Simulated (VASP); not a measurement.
A 71-atom supercell of AlN (wurtzite) holds C on the N site with a neighbouring Al vacancy in charge state +0. It is relaxed twice, once without spin polarisation and once with the total moment held at 2 μB. The run without spin polarisation has partly filled defect levels, and neither a singlet with antiparallel spins nor a higher moment was tried. Computed with PBE GGA, VASP's PBE PAW potentials (set 64) (plane waves; VASP). Numerical set-up: PREC = Normal, LREAL = Auto, ISYM = 0, EDIFF = 1E-5, 400 eV cut-off, 1×1×1 Γ-centred mesh, Gaussian smearing of 0.050 eV, potentials Al N C.

The supercell is sampled at Γ alone, which is coarse: total energies, pressure and levels can be off, energies of defects by several tenths of an eV.

Q: Which of these two states lies lower, and by how much?

A: The state with 2 μB lies lower, by 0.41 eV.

The cell is a supercell with a defect, built from AlN (wurtzite).
